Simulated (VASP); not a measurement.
Calculation: PBE GGA, VASP's PBE PAW potentials (set 64) (plane waves; VASP 6.6.1).

The input files of a VASP run:

INCAR:
```
SYSTEM = Ta
PREC = Accurate
ENCUT = 400
EDIFF = 1E-6
NELM = 100
ALGO = Normal
LREAL = .FALSE.
LASPH = .TRUE.
ISMEAR = 1
SIGMA = 0.1
GGA = PE
LMAXMIX = 6
LWAVE = .FALSE.
LCHARG = .FALSE.
ISIF = 2
ISYM = 0
```

File KPOINTS:
```
Automatic mesh
0
Gamma
14 14 14
0 0 0
```

### POSCAR
```
Ta
1
   -1.6793220000     1.6312140000     1.6036230000
    1.6793220000    -1.6312140000     1.6036230000
    1.6793220000     1.6312140000    -1.6036230000
Ta
1
Direct
  0.0000000000   0.0000000000   0.0000000000
```

POTCAR, in this order: Ta_pv (PBE.64 set). Program: vasp_std.

Output of the run:

### OSZICAR
```
       N       E                     dE             d eps       ncg     rms          rms(c)
DAV:   1     0.372630418693E+02    0.37263E+02   -0.58194E+03 24856   0.964E+02
DAV:   2    -0.116432787189E+02   -0.48906E+02   -0.48117E+02 31054   0.219E+02
DAV:   3    -0.122277170123E+02   -0.58444E+00   -0.56488E+00 28295   0.242E+01
DAV:   4    -0.122313501537E+02   -0.36331E-02   -0.36255E-02 28306   0.160E+00
DAV:   5    -0.122313753394E+02   -0.25186E-04   -0.25185E-04 27693   0.108E-01    0.142E+01
DAV:   6    -0.118974847098E+02    0.33389E+00   -0.36496E-01 25719   0.746E+00    0.702E+00
DAV:   7    -0.117921624488E+02    0.10532E+00   -0.31389E-01 26067   0.657E+00    0.388E-01
DAV:   8    -0.117908126207E+02    0.13498E-02   -0.28720E-03 27255   0.678E-01    0.731E-02
DAV:   9    -0.117908327111E+02   -0.20090E-04   -0.37595E-05 27618   0.755E-02    0.340E-02
DAV:  10    -0.117908272791E+02    0.54320E-05   -0.43267E-06 26693   0.297E-02    0.539E-03
DAV:  11    -0.117908276561E+02   -0.37701E-06   -0.14293E-07 13261   0.573E-03
   1 F= -.11790828E+02 E0= -.11790906E+02  d E =0.236053E-03
```

File OUTCAR:
```
------------------------ aborting loop because EDIFF is reached ----------------------------------------
  FORCE on cell =-STRESS in cart. coord.  units (eV):
  Direction    XX          YY          ZZ          XY          YZ          ZX
  --------------------------------------------------------------------------------------
  Total        0.5299732      1.0855123      1.2833708     -0.0000067      0.0000307     -0.0000073
  in kB       48.3233761     98.9778819    117.0187777     -0.0006070      0.0028030     -0.0006668
  external PRESSURE =      88.1066786 kB  Pullay stress =       0.0000000 kB
  volume of cell :       17.57
      direct lattice vectors                 reciprocal lattice vectors
    -1.679322000  1.631214000  1.603623000     0.000000000  0.306520175  0.311793982
     1.679322000 -1.631214000  1.603623000     0.297739207  0.000000000  0.311793982
     1.679322000  1.631214000 -1.603623000     0.297739207  0.306520175  0.000000000
 POSITION                                       TOTAL-FORCE (eV/Angst)
 -----------------------------------------------------------------------------------
      0.00000      0.00000      0.00000         0.000001      0.000001     -0.000000
 -----------------------------------------------------------------------------------
    total drift:                                0.000001      0.000001     -0.000000
  FREE ENERGIE OF THE ION-ELECTRON SYSTEM (eV)
  ---------------------------------------------------
  free  energy   TOTEN  =       -11.7908276561 eV

  energy  without entropy=      -11.7910637094  energy(sigma->0) =      -11.79090634
```
(Selected blocks of OUTCAR.)

The crystal is bcc Ta with its cell strained to orthorhombic symmetry (Immm), so the stress differs along x, y and z. The cell was not relaxed at this level. The run is one of a series of settings (ISYM = 0 against the base run), some of them coarse on purpose.
